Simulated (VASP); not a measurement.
The system is Ni5C2, a slab with vacuum.

```
CELL_PARAMETERS angstrom
2.49200 0.00000 0.00000
-1.24600 2.15814 0.00000
0.00000 0.00000 24.33600
ATOMIC_POSITIONS crystal
Ni 0.00000 0.00000 0.26709
Ni 0.33333 0.66667 0.35067
Ni 0.66667 0.33333 0.43425
Ni 0.00000 0.00000 0.51783
Ni 0.33333 0.66667 0.60141
C 0.33333 0.66667 0.73291
C 0.66667 0.33333 0.73291
```

The cell was built by a generator and needn't be a form met in nature.

Base run:

```yaml
Program: VASP 6.6.1
Functional: vdW-DF2
Potentials_or_basis: VASP PAW PBE potentials, release 64 (Ni, C)
Cutoff: 520 eV
k_mesh: 12 × 12 × 1
Occupations: fermi-dirac, width 0.05 eV
Spin: collinear spin, ferromagnetic start
Starting_moments: "[1.0, 1.0, 1.0, 1.0, 1.0, 0.0, 0.0] μB"
```

Its results: band gap on the k mesh none (metal or under the smearing width); net moment 3.16 μB per cell; site moments Ni +0.64, +0.65, +0.63; C -0.00, +0.01 μB; largest force 0.333 eV/Å.

Q: The run is repeated on the same cell with these changes: functional from vdW-DF2 to vdW-DF. What comes out?

A: Band gap on the k mesh none (metal or under the smearing width); net moment 3.30 μB per cell; site moments Ni +0.67, +0.68, +0.66; C -0.00, +0.01 μB; largest force 0.134 eV/Å.

Caveats: the PAW data sets were made with another functional, which shifts forces and pressure a little.

Wall-clock times with 7 atoms in the input: vdW-DF single point, 11 min; vdW-DF2 single point, 11 min. They ran on one MPI rank of Intel Xeon 6975P-C (Granite Rapids). Launch command: `mpirun -np 1 vasp_std > vasp.out`. Each time covers all that its run computed. The hosts were shared, so the times are rough.
